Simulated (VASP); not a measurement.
Computed with PBEsol GGA, VASP's PBE PAW potentials (set 64) (plane waves; VASP 6.6.1).

VASP input:

### KPOINTS
```
Regular mesh
0
G
5 5 1
0 0 0
```

File POSCAR:
```
Y
21.6573620
  0.2956848115   0.0000000000   0.0000000000
  0.1478423827   0.2884527211   0.0000000000
  0.0000000000   0.0000000000   0.5000000000
Y
10
Direct
  0.7496320000   0.1554980000   0.1385210000
  0.1881900000   0.6117160000   0.2188440000
  0.2934140000   0.0679330000   0.2991760000
  0.7319720000   0.5241510000   0.3795000000
  0.8371960000   0.9803690000   0.4598340000
  0.2757540000   0.4365870000   0.5401660000
  0.3809790000   0.8928050000   0.6204890000
  0.8195360000   0.3490220000   0.7008240000
  0.9247610000   0.8052400000   0.7811470000
  0.3633190000   0.2614580000   0.8614790000
```

**INCAR**
```
SYSTEM = Y
PREC = Accurate
ENCUT = 300
EDIFF = 1E-6
NELM = 100
ALGO = Normal
LREAL = .FALSE.
LASPH = .TRUE.
ISMEAR = -1
SIGMA = 0.1
GGA = PS
LMAXMIX = 4
LWAVE = .FALSE.
LCHARG = .FALSE.
ISIF = 2
LDIPOL = .TRUE.
IDIPOL = 3
DIPOL = 0.5 0.5 0.5
```

POTCAR, in this order: Y_sv (PBE.64 set). Program: vasp_std.

Only 3 Å of vacuum separates the sheet from its periodic images, so they interact and the values aren't those of an isolated sheet.

Task: Estimate the energy per atom (σ→0), largest force, band gap (on the k-mesh).

Result: 
The energy per atom (σ→0) is -6325 meV/atom and the band gap (on the k-mesh) is none (metal, semimetal or under 0.01 eV). The largest force is 0.254 eV/Å.

File OSZICAR:
```
...
DAV:  14    -0.636266619300E+02   -0.65025E-03   -0.60403E-03  2288   0.198E-01    0.380E-01
DAV:  15    -0.636259523724E+02    0.70956E-03   -0.24960E-03  2328   0.122E-01    0.468E-02
DAV:  16    -0.636259861726E+02   -0.33800E-04   -0.43731E-04  2440   0.514E-02    0.657E-02
DAV:  17    -0.636259682946E+02    0.17878E-04   -0.12389E-04  2304   0.303E-02    0.206E-02
DAV:  18    -0.636259699669E+02   -0.16723E-05   -0.22272E-05  2088   0.118E-02    0.177E-02
DAV:  19    -0.636259679080E+02    0.20588E-05   -0.23847E-05  1800   0.153E-02    0.154E-02
DAV:  20    -0.636259669291E+02    0.97890E-06   -0.45413E-06  1536   0.656E-03
   1 F= -.63625967E+02 E0= -.63251647E+02  d E =-.748640E+00
```

The cell is a sheet with vacuum, built from a database entry that may be metastable or hypothetical.
